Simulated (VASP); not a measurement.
Method: PBE GGA, VASP's PBE PAW potentials (set 64) (plane waves; VASP).

A VASP calculation is set up with these files.

### INCAR
```
ISIF  =  2   # forces and stress, cell fixed
LWAVE  =  .False.
PREC  =  Accurate
ALGO  =  Normal   # blocked Davidson
LASPH  =  .True.
GGA  =  PE   # PBE
LREAL  =  .False.
NELM  =  100   # most electronic steps
SIGMA  =  0.05   # width (eV)
LMAXMIX  =  4
ISMEAR  =  0   # Gaussian
SYSTEM  =  TlCl
ENCUT  =  400
LCHARG  =  .False.
EDIFF  =  1E-6
```

**KPOINTS**
```
kpoints
0
Gamma
6 6 6
0 0 0
```

**POSCAR**
```
TlCl
1
    3.8400000000     0.0000000000     0.0000000000
    0.0000000000     3.8400000000     0.0000000000
    0.0000000000     0.0000000000     3.8400000000
Tl Cl
1 1
Direct
  0.0000000000   0.0000000000   0.0000000000
  0.5000000000   0.5000000000   0.5000000000
```

POTCAR, in this order: Tl_d Cl (PBE.64 set). Program: vasp_std.

The resulting files:

OSZICAR:
```
       N       E                     dE             d eps       ncg     rms          rms(c)
DAV:   1     0.847577602477E+02    0.84758E+02   -0.87658E+03   584   0.101E+03
DAV:   2    -0.292279212209E+01   -0.87681E+02   -0.85484E+02   686   0.228E+02
DAV:   3    -0.639274319501E+01   -0.34700E+01   -0.34638E+01   614   0.415E+01
DAV:   4    -0.641822360048E+01   -0.25480E-01   -0.25479E-01   680   0.438E+00
DAV:   5    -0.641854766651E+01   -0.32407E-03   -0.32406E-03   656   0.477E-01    0.320E+00
DAV:   6    -0.603444765371E+01    0.38410E+00   -0.77101E-01   644   0.515E+00    0.209E+00
DAV:   7    -0.600727701234E+01    0.27171E-01   -0.14881E-01   590   0.203E+00    0.127E+00
DAV:   8    -0.600648256176E+01    0.79445E-03   -0.21146E-02   626   0.114E+00    0.200E-01
DAV:   9    -0.600612689556E+01    0.35567E-03   -0.19704E-03   658   0.261E-01    0.996E-02
DAV:  10    -0.600632499608E+01   -0.19810E-03   -0.47426E-04   584   0.131E-01    0.285E-02
DAV:  11    -0.600632066844E+01    0.43276E-05   -0.22336E-05   662   0.374E-02    0.908E-03
DAV:  12    -0.600632109787E+01   -0.42943E-06   -0.28306E-06   558   0.134E-02
   1 F= -.60063211E+01 E0= -.60063211E+01  d E =-.716925E-12
```

OUTCAR:
```
------------------------ aborting loop because EDIFF is reached ----------------------------------------
  FORCE on cell =-STRESS in cart. coord.  units (eV):
  Direction    XX          YY          ZZ          XY          YZ          ZX
  --------------------------------------------------------------------------------------
  Total        0.3782726      0.3782726      0.3782726      0.0000000      0.0000000     -0.0000000
  in kB       10.7034018     10.7034018     10.7034018      0.0000000      0.0000000     -0.0000000
  external PRESSURE =      10.7034018 kB  Pullay stress =       0.0000000 kB
  volume of cell :       56.62
      direct lattice vectors                 reciprocal lattice vectors
     3.840000000  0.000000000  0.000000000     0.260416667  0.000000000  0.000000000
     0.000000000  3.840000000  0.000000000     0.000000000  0.260416667  0.000000000
     0.000000000  0.000000000  3.840000000     0.000000000  0.000000000  0.260416667
  FREE ENERGIE OF THE ION-ELECTRON SYSTEM (eV)
  ---------------------------------------------------
  free  energy   TOTEN  =        -6.0063210979 eV

  energy  without entropy=       -6.0063210979  energy(sigma->0) =       -6.00632110
```
(Selected blocks of OUTCAR.)

OUTCAR:
```
 val. band max:        2.6655705987   @ k =   0.5000   0.0000   0.0000

 cond. band min:       4.7583755028   @ k =   0.5000   0.0000   0.0000


 Fermi energy:         2.8898418731

 k-point     1 :       0.0000    0.0000    0.0000
  band No.  band energies     occupation
      1     -11.0883      2.00000
      2      -7.2619      2.00000
      3      -7.2619      2.00000
      4      -7.0201      2.00000
      5      -7.0201      2.00000
      6      -7.0201      2.00000
      7      -1.8811      2.00000
      8       1.1600      2.00000
      9       1.1600      2.00000
     10       1.1600      2.00000
     11      10.4691      0.00000
     12      10.4691      0.00000
     13      10.4698      0.00000
     14      10.5184      0.00000

 k-point     2 :       0.1667    0.0000    0.0000
  band No.  band energies     occupation
      1     -11.0294      2.00000
      2      -7.2583      2.00000
      3      -7.2184      2.00000
      4      -7.0402      2.00000
      5      -7.0402      2.00000
      6      -7.0182      2.00000
      7      -2.1156      2.00000
      8       1.2608      2.00000
      9       1.2608      2.00000
     10       1.3826      2.00000
     11       8.3075      0.00000
     12      10.1592      0.00000
     13      10.1592      0.00000
     14      10.6867      0.00000

 k-point     3 :       0.3333    0.0000    0.0000
  band No.  band energies     occupation
      1     -10.9058      2.00000
      2      -7.2512      2.00000
      3      -7.1353      2.00000
      4      -7.0799      2.00000
      5      -7.0799      2.00000
      6      -7.0145      2.00000
      7      -2.5497      2.00000
      8       1.4739      2.00000
      9       1.4739      2.00000
     10       2.0330      2.00000
     11       6.0058      0.00000
     12       9.5408      0.00000
     13       9.5408      0.00000
     14      11.1330      0.00000

 k-point     4 :       0.5000    0.0000    0.0000
  band No.  band energies     occupation
...
```

Unless said otherwise, spin-orbit coupling is left out, though it shifts the bands of the heavy elements here.

The compound is TlCl in the CsCl type structure. The cell was not relaxed at this level.
